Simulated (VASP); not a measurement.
OSZICAR of a VASP run on Pt:

### OSZICAR
```
       N       E                     dE             d eps       ncg     rms          rms(c)
DAV:   1     0.749482773936E+03    0.74948E+03   -0.49985E+04  1008   0.128E+03
DAV:   2    -0.188497859037E+02   -0.76833E+03   -0.71347E+03  1208   0.272E+02
DAV:   3    -0.702948512504E+02   -0.51445E+02   -0.46673E+02  1248   0.627E+01
DAV:   4    -0.726620782907E+02   -0.23672E+01   -0.21600E+01  1264   0.127E+01
DAV:   5    -0.727419588085E+02   -0.79881E-01   -0.79695E-01  1368   0.233E+00    0.304E+01
DAV:   6    -0.699213454119E+02    0.28206E+01   -0.18579E+01  1112   0.184E+01    0.224E+01
DAV:   7    -0.788799064913E+02   -0.89586E+01   -0.44909E+01  1168   0.379E+01    0.281E+01
DAV:   8    -0.683496297264E+02    0.10530E+02   -0.13644E+01  1232   0.244E+01    0.430E+00
DAV:   9    -0.685432635335E+02   -0.19363E+00   -0.33259E+00  1200   0.808E+00    0.535E+00
DAV:  10    -0.683148057752E+02    0.22846E+00   -0.69761E-01  1120   0.475E+00    0.800E-01
DAV:  11    -0.683189953823E+02   -0.41896E-02   -0.44883E-02  1248   0.799E-01    0.716E-01
DAV:  12    -0.683150898555E+02    0.39055E-02   -0.86771E-03  1168   0.499E-01    0.209E-01
DAV:  13    -0.683149687548E+02    0.12110E-03   -0.69422E-04  1192   0.101E-01    0.729E-02
DAV:  14    -0.683149501105E+02    0.18644E-04   -0.12181E-04  1224   0.552E-02    0.180E-02
DAV:  15    -0.683149683139E+02   -0.18203E-04   -0.14567E-05   648   0.140E-02    0.160E-02
DAV:  16    -0.683149935818E+02   -0.25268E-04   -0.10346E-05   600   0.139E-02    0.399E-03
DAV:  17    -0.683150147269E+02   -0.21145E-04   -0.56043E-06   616   0.630E-03    0.413E-03
DAV:  18    -0.683150246116E+02   -0.98848E-05   -0.13716E-06   640   0.267E-03
   1 F= -.74683215E+02 E0= -.74677304E+02  d E =-.746832E+02
       N       E                     dE             d eps       ncg     rms          rms(c)
DAV:   1    -0.683451673260E+02   -0.30153E-01   -0.28546E+01  1008   0.162E+01    0.946E-01
DAV:   2    -0.683798865466E+02   -0.34719E-01   -0.35057E-01  1056   0.243E+00    0.482E-01
DAV:   3    -0.683828428995E+02   -0.29564E-02   -0.43116E-02  1136   0.978E-01    0.977E-01
DAV:   4    -0.683763358839E+02    0.65070E-02   -0.12508E-02  1144   0.636E-01    0.297E-01
DAV:   5    -0.683761603046E+02    0.17558E-03   -0.47811E-03  1120   0.270E-01    0.141E-01
DAV:   6    -0.683759618818E+02    0.19842E-03   -0.12515E-03  1112   0.184E-01    0.776E-02
DAV:   7    -0.683759119185E+02    0.49963E-04   -0.16586E-04  1104   0.571E-02    0.163E-02
DAV:   8    -0.683759131134E+02   -0.11949E-05   -0.19015E-05   592   0.151E-02
   2 F= -.74778579E+02 E0= -.74773713E+02  d E =-.953633E-01
       N       E                     dE             d eps       ncg     rms          rms(c)
DAV:   1    -0.681385248203E+02    0.23739E+00   -0.25863E+02  1008   0.492E+01    0.333E+00
DAV:   2    -0.684477547171E+02   -0.30923E+00   -0.31612E+00  1048   0.727E+00    0.153E+00
DAV:   3    -0.684518252842E+02   -0.40706E-02   -0.30078E-01  1176   0.227E+00    0.243E+00
DAV:   4    -0.684188570296E+02    0.32968E-01   -0.10612E-01  1136   0.176E+00    0.718E-01
DAV:   5    -0.684177254796E+02    0.11315E-02   -0.22746E-02  1072   0.504E-01    0.339E-01
DAV:   6    -0.684161131327E+02    0.16123E-02   -0.84657E-03  1136   0.415E-01    0.215E-01
DAV:   7    -0.684157374846E+02    0.37565E-03   -0.12719E-03  1184   0.162E-01    0.342E-02
DAV:   8    -0.684157395680E+02   -0.20835E-05   -0.11923E-04  1232   0.369E-02    0.204E-02
DAV:   9    -0.684157387241E+02    0.84397E-06   -0.62508E-06   560   0.116E-02
   3 F= -.74923868E+02 E0= -.74922840E+02  d E =-.240653E+00
       N       E                     dE             d eps       ncg     rms          rms(c)
DAV:   1    -0.684086147671E+02    0.71248E-02   -0.35312E+01  1008   0.174E+01    0.103E+00
DAV:   2    -0.684675714772E+02   -0.58957E-01   -0.52597E-01  1096   0.298E+00    0.153E+00
DAV:   3    -0.684542873885E+02    0.13284E-01   -0.10674E-01  1104   0.160E+00    0.810E-01
DAV:   4    -0.684479343148E+02    0.63531E-02   -0.18924E-02  1080   0.622E-01    0.338E-01
DAV:   5    -0.684485767804E+02   -0.64247E-03   -0.86298E-03  1120   0.339E-01    0.332E-01
DAV:   6    -0.684475085879E+02    0.10682E-02   -0.45393E-03  1080   0.326E-01    0.959E-02
DAV:   7    -0.684474295181E+02    0.79070E-04   -0.40042E-04  1096   0.863E-02    0.205E-02
DAV:   8    -0.684474278510E+02    0.16671E-05   -0.57494E-05  1080   0.230E-02
   4 F= -.74990984E+02 E0= -.74990724E+02  d E =-.671160E-01
       N       E                     dE             d eps       ncg     rms          rms(c)
DAV:   1    -0.684096813930E+02    0.37748E-01   -0.27165E+01  1008   0.153E+01    0.947E-01
DAV:   2    -0.684528196634E+02   -0.43138E-01   -0.39727E-01  1072   0.257E+00    0.123E+00
DAV:   3    -0.684458741651E+02    0.69455E-02   -0.82312E-02  1096   0.141E+00    0.814E-01
DAV:   4    -0.684399844570E+02    0.58897E-02   -0.18025E-02  1088   0.637E-01    0.305E-01
DAV:   5    -0.684404978921E+02   -0.51344E-03   -0.61791E-03  1120   0.281E-01    0.269E-01
DAV:   6    -0.684397325727E+02    0.76532E-03   -0.34242E-03  1072   0.274E-01    0.871E-02
DAV:   7    -0.684396678805E+02    0.64692E-04   -0.32059E-04  1112   0.784E-02    0.168E-02
DAV:   8    -0.684396680305E+02   -0.14999E-06   -0.44822E-05  1024   0.211E-02
   5 F= -.75014445E+02 E0= -.75014473E+02  d E =-.905767E-01
       N       E                     dE             d eps       ncg     rms          rms(c)
DAV:   1    -0.684332419254E+02    0.64260E-02   -0.92857E-01  1008   0.283E+00    0.176E-01
DAV:   2    -0.684346389028E+02   -0.13970E-02   -0.13162E-02  1072   0.466E-01    0.206E-01
DAV:   3    -0.684345004800E+02    0.13842E-03   -0.24669E-03  1096   0.251E-01    0.164E-01
DAV:   4    -0.684342795398E+02    0.22094E-03   -0.71679E-04  1088   0.129E-01    0.582E-02
DAV:   5    -0.684343011765E+02   -0.21637E-04   -0.20577E-04  1128   0.497E-02    0.445E-02
DAV:   6    -0.684342771104E+02    0.24066E-04   -0.10751E-04  1040   0.473E-02    0.166E-02
DAV:   7    -0.684342744490E+02    0.26614E-05   -0.99989E-06   504   0.146E-02
   6 F= -.75014839E+02 E0= -.75014892E+02  d E =-.909713E-01
       N       E                     dE             d eps       ncg     rms          rms(c)
DAV:   1    -0.684362432314E+02   -0.19661E-02   -0.10890E-01  1008   0.971E-01    0.608E-02
DAV:   2    -0.684363999571E+02   -0.15673E-03   -0.15228E-03  1072   0.157E-01    0.665E-02
DAV:   3    -0.684363883929E+02    0.11564E-04   -0.28176E-04  1088   0.849E-02    0.589E-02
DAV:   4    -0.684363590254E+02    0.29367E-04   -0.91890E-05  1032   0.470E-02    0.203E-02
DAV:   5    -0.684363588490E+02    0.17640E-06   -0.20902E-05   552   0.167E-02
   7 F= -.75014941E+02 E0= -.75014983E+02  d E =-.910724E-01
       N       E                     dE             d eps       ncg     rms          rms(c)
DAV:   1    -0.684376474210E+02   -0.12884E-02   -0.54959E-02  1008   0.689E-01    0.448E-02
DAV:   2    -0.684377417785E+02   -0.94358E-04   -0.84686E-04  1104   0.121E-01    0.652E-02
DAV:   3    -0.684377167697E+02    0.25009E-04   -0.18502E-04  1024   0.705E-02    0.361E-02
DAV:   4    -0.684377053015E+02    0.11468E-04   -0.31770E-05   608   0.266E-02    0.140E-02
DAV:   5    -0.684377061079E+02   -0.80637E-06   -0.20488E-05   528   0.173E-02
   8 F= -.75014873E+02 E0= -.75014910E+02  d E =-.910049E-01
       N       E                     dE             d eps       ncg     rms          rms(c)
DAV:   1    -0.684357368274E+02    0.19685E-02   -0.19942E-01  1008   0.135E+00    0.102E-01
DAV:   2    -0.684359771010E+02   -0.24027E-03   -0.24079E-03  1056   0.200E-01    0.873E-02
DAV:   3    -0.684360301091E+02   -0.53008E-04   -0.48696E-04  1160   0.111E-01    0.844E-02
DAV:   4    -0.684359752377E+02    0.54871E-04   -0.60303E-04  1120   0.123E-01    0.760E-02
DAV:   5    -0.684359460806E+02    0.29157E-04   -0.97965E-05   768   0.515E-02    0.596E-03
DAV:   6    -0.684359456549E+02    0.42570E-06   -0.46180E-06   536   0.893E-03
   9 F= -.75015461E+02 E0= -.75015628E+02  d E =-.588289E-03
```

Problem. Which electronic solver shows in the log?

Solution. It is blocked Davidson (ALGO = Normal, or the opening steps of other solvers). The INCAR had ALGO = Normal.

Problem. Can the final energy be trusted as converged?

Solution. The run converged in its electronic and ionic steps, which doesn't test the cutoff or k-mesh. It stopped with EDIFF = 1E-5, NELM = 100, NSW = 70 and EDIFFG = -0.03 after 9 ionic steps (PBE GGA with D3 dispersion (Becke-Johnson damping), plane waves, VASP's PBE PAW potentials (set 64)).

The cell is a four-layer slab with vacuum, built from Pt (fcc) and stretched in plane to match BN. The cell was held fixed and only the atoms relaxed, so the energy is that of strained Pt.
